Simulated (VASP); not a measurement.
All values below come from PBEsol GGA, VASP's PBE PAW potentials (set 64) (plane waves; VASP).

VASP input:

KPOINTS:
```
Automatic mesh
0
Gamma
6 6 6
0 0 0
```

INCAR:
```
! general
SYSTEM =Sc3InN
PREC   =Accurate
ENCUT  =400
LREAL  =F
LASPH  =T

! electronic loop
EDIFF  =1E-6
NELM   =100
ALGO   =Normal
LMAXMIX=4

! smearing
ISMEAR =-1
SIGMA  =0.1

! functional
GGA    =PS

! ions
ISIF   =2

! output
LWAVE  =F
LCHARG =F
```

File POSCAR:
```
Sc3InN
1
    4.4059420000     0.0000000000     0.0000000000
    0.0000000000     4.4059420000     0.0000000000
    0.0000000000     0.0000000000     4.4059420000
In N Sc
1 1 3
Direct
  0.0000000000   0.0000000000   0.0000000000
  0.5000000000   0.5000000000   0.5000000000
  0.5000000000   0.5000000000   0.0000000000
  0.0000000000   0.5000000000   0.5000000000
  0.5000000000   0.0000000000   0.5000000000
```

POTCAR, in this order: In_d N Sc_sv (PBE.64 set). Program: vasp_std.

Output

File OSZICAR:
```
       N       E                     dE             d eps       ncg     rms          rms(c)
DAV:   1     0.843095337123E+03    0.84310E+03   -0.20292E+04  1200   0.168E+03
DAV:   2     0.560458689221E+02   -0.78705E+03   -0.78029E+03  1648   0.753E+02
DAV:   3    -0.377814934046E+02   -0.93827E+02   -0.92299E+02  1968   0.302E+02
DAV:   4    -0.443599936485E+02   -0.65785E+01   -0.63436E+01  1920   0.643E+01
DAV:   5    -0.446195197813E+02   -0.25953E+00   -0.25754E+00  1960   0.138E+01    0.192E+01
DAV:   6    -0.379589196891E+02    0.66606E+01   -0.40727E+01  1754   0.409E+01    0.767E+00
DAV:   7    -0.376695825944E+02    0.28934E+00   -0.22844E+00  1710   0.114E+01    0.415E+00
DAV:   8    -0.375769202877E+02    0.92662E-01   -0.45569E-01  1662   0.553E+00    0.862E-01
DAV:   9    -0.375665407947E+02    0.10379E-01   -0.74569E-02  1936   0.188E+00    0.498E-01
DAV:  10    -0.375649940561E+02    0.15467E-02   -0.90783E-03  1754   0.686E-01    0.146E-01
DAV:  11    -0.375650367923E+02   -0.42736E-04   -0.17451E-03  1912   0.269E-01    0.785E-02
DAV:  12    -0.375650033036E+02    0.33489E-04   -0.16258E-04  1852   0.859E-02    0.366E-02
DAV:  13    -0.375649989928E+02    0.43109E-05   -0.33412E-05  1656   0.408E-02    0.704E-03
DAV:  14    -0.375649986582E+02    0.33455E-06   -0.40234E-06  1416   0.139E-02
   1 F= -.37564999E+02 E0= -.37525318E+02  d E =-.793606E-01
```

OUTCAR:
```
------------------------ aborting loop because EDIFF is reached ----------------------------------------
  FORCE on cell =-STRESS in cart. coord.  units (eV):
  Direction    XX          YY          ZZ          XY          YZ          ZX
  --------------------------------------------------------------------------------------
  Total        0.1730597      0.1730597      0.1730597      0.0000000      0.0000000     -0.0000000
  in kB        3.2418290      3.2418290      3.2418290      0.0000000      0.0000000     -0.0000000
  external PRESSURE =       3.2418290 kB  Pullay stress =       0.0000000 kB
  volume of cell :       85.53
      direct lattice vectors                 reciprocal lattice vectors
     4.405942000  0.000000000  0.000000000     0.226966220  0.000000000  0.000000000
     0.000000000  4.405942000  0.000000000     0.000000000  0.226966220  0.000000000
     0.000000000  0.000000000  4.405942000     0.000000000  0.000000000  0.226966220
  FREE ENERGIE OF THE ION-ELECTRON SYSTEM (eV)
  ---------------------------------------------------
  free  energy   TOTEN  =       -37.5649986582 eV

  energy  without entropy=      -37.4856380407  energy(sigma->0) =      -37.52531835
```
(Selected blocks of OUTCAR.)

At this cut-off the stress carries a Pulay error, which pulls relaxed volumes low.

The structure comes from a measured Sc3InN entry of the Crystallography Open Database, whose conditions weren't checked. The cell was not relaxed at this level. The run is one of a series of settings (GGA = PS, POTCAR In_d N Sc_sv (PBE.64 set) against the base run), some of them coarse on purpose. The electron count is odd and the run is not spin-polarised, which forces a metal.
